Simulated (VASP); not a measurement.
Calculation: PBE GGA, VASP's PBE PAW potentials (set 64) (plane waves; VASP).

VASP input:

**INCAR**
```
PREC = Normal
LORBIT = 11   # lm-projected
SIGMA = 0.1   # width (eV)
IDIPOL = 3
LREAL = .FALSE.   # projection in real space or not
LVHAR = .TRUE.
NELMIN = 4
LCHARG = .FALSE.
LWAVE = .FALSE.
NELM = 100
GGA = PE
LDIPOL = .TRUE.
DIPOL = 0.5 0.5 0.5
ISMEAR = 1   # Methfessel-Paxton
LASPH = .TRUE.   # aspherical one-centre terms
EDIFF = 1E-6   # SCF stop (eV)
LMAXMIX = 4
SYSTEM = Sr(110) slab
ALGO = Normal   # blocked Davidson
ENCUT = 400   # plane-wave cut-off (eV)
```

**KPOINTS**
```
Automatic mesh
0
Gamma
7 5 1
0 0 0
```

POSCAR:
```
Sr(110) slab
1
    4.2563446125     0.0000000000     0.0000000000
    0.0000000000     6.0193805986     0.0000000000
    0.0000000000     0.0000000000    27.6194803833
Sr
6
Direct
  0.0000000000   0.0000000000   0.3074312771
  0.5000000000   0.5000000000   0.3845912411
  0.0000000000   0.0000000000   0.4602091247
  0.5000000000   0.5000000000   0.5397908753
  0.0000000000   0.0000000000   0.6154087589
  0.5000000000   0.5000000000   0.6925687229
```

POTCAR, in this order: Sr_sv (PBE.64 set). Program: vasp_std. Read from the step before: WAVECAR.

The run wrote:

File OSZICAR:
```
       N       E                     dE             d eps       ncg     rms          rms(c)
DAV:   1    -0.852714291395E+01   -0.85271E+01   -0.39949E-05  1112   0.199E-02    0.288E-02
DAV:   2    -0.852714189830E+01    0.10156E-05   -0.67780E-05  1016   0.192E-02    0.368E-02
DAV:   3    -0.852713789617E+01    0.40021E-05   -0.14080E-05   780   0.920E-03    0.870E-03
DAV:   4    -0.852713787407E+01    0.22103E-07   -0.13984E-06   824   0.332E-03
   1 F= -.85271379E+01 E0= -.85244480E+01  d E =-.806973E-02
```

### OUTCAR
```
------------------------ aborting loop because EDIFF is reached ----------------------------------------
  FORCE on cell =-STRESS in cart. coord.  units (eV):
  Direction    XX          YY          ZZ          XY          YZ          ZX
  --------------------------------------------------------------------------------------
  Total        0.1444452     -1.3903759      0.0053011      0.0000000      0.0000000      0.0000000
  in kB        0.3270465     -3.1480289      0.0120025      0.0000000      0.0000000      0.0000000
  external PRESSURE =      -0.9363266 kB  Pullay stress =       0.0000000 kB
  volume of cell :      707.63
      direct lattice vectors                 reciprocal lattice vectors
     4.256344613  0.000000000  0.000000000     0.234943382  0.000000000  0.000000000
     0.000000000  6.019380599  0.000000000     0.000000000  0.166130050  0.000000000
     0.000000000  0.000000000 27.619480383     0.000000000  0.000000000  0.036206329
 POSITION                                       TOTAL-FORCE (eV/Angst)
 -----------------------------------------------------------------------------------
      0.00000      0.00000      8.49109         0.000000      0.000000     -0.005250
      2.12817      3.00969     10.62221         0.000000      0.000000     -0.001185
      0.00000      0.00000     12.71074         0.000000      0.000000      0.001080
      2.12817      3.00969     14.90874         0.000000      0.000000     -0.001080
      0.00000      0.00000     16.99727         0.000000      0.000000      0.001185
      2.12817      3.00969     19.12839         0.000000      0.000000      0.005250
 -----------------------------------------------------------------------------------
    total drift:                                0.000000     -0.000000     -0.000000
  FREE ENERGIE OF THE ION-ELECTRON SYSTEM (eV)
  ---------------------------------------------------
  free  energy   TOTEN  =        -8.5271378741 eV

  energy  without entropy=       -8.5190681479  energy(sigma->0) =       -8.52444797

 total charge

# of ion       s       p       d       tot
------------------------------------------
    1        2.080   5.687   0.097   7.864
    2        2.065   5.704   0.134   7.904
    3        2.065   5.709   0.130   7.903
    4        2.065   5.709   0.130   7.903
    5        2.065   5.704   0.134   7.904
    6        2.080   5.687   0.097   7.864
--------------------------------------------------
tot         12.419  34.200   0.723  47.343
```
(Selected blocks of OUTCAR.)

**OUTCAR**
```
 val. band max:       -0.5529975411   @ k =   0.0000   0.4000   0.0000

 cond. band min:      -0.5330577882   @ k =   0.2857   0.0000   0.0000


 Fermi energy:        -0.5448323472

 k-point     1 :       0.0000    0.0000    0.0000
  band No.  band energies     occupation
      1     -37.8154      2.00000
      2     -37.8154      2.00000
      3     -37.1777      2.00000
      4     -37.1763      2.00000
      5     -37.1559      2.00000
      6     -37.1487      2.00000
      7     -19.8104      2.00000
      8     -19.8102      2.00000
      9     -19.7769      2.00000
     10     -19.7769      2.00000
     11     -19.6952      2.00000
     12     -19.6952      2.00000
     13     -19.2202      2.00000
     14     -19.2041      2.00000
     15     -19.1840      2.00000
     16     -19.1763      2.00000
     17     -19.1495      2.00000
     18     -19.1189      2.00000
     19     -19.1104      2.00000
     20     -19.1002      2.00000
     21     -19.0930      2.00000
     22     -19.0743      2.00000
     23     -19.0688      2.00000
     24     -19.0600      2.00000
     25      -4.0262      2.00000
     26      -3.4800      2.00000
     27      -2.6260      2.00000
     28      -1.6671      2.00000
     29      -1.0230      2.00000
     30      -0.7905      2.00281
     31      -0.5686      1.39052
     32      -0.3095     -0.00434
     33       0.1275     -0.00000
     34       0.2361     -0.00000
     35       0.3177     -0.00000
     36       0.3844     -0.00000

 k-point     2 :       0.1429    0.0000    0.0000
  band No.  band energies     occupation
      1     -37.8145      2.00000
      2     -37.8145      2.00000
      3     -37.1765      2.00000
      4     -37.1753      2.00000
      5     -37.1549      2.00000
      6     -37.1483      2.00000
      7     -19.8086      2.00000
      8     -19.8085      2.00000
      9     -19.7744      2.00000
     10     -19.7744      2.00000
     11     -19.7148      2.00000
     12     -19.7148      2.00000
...
```

The cell is a thin slab with vacuum, built from Sr (fcc): (110) face.
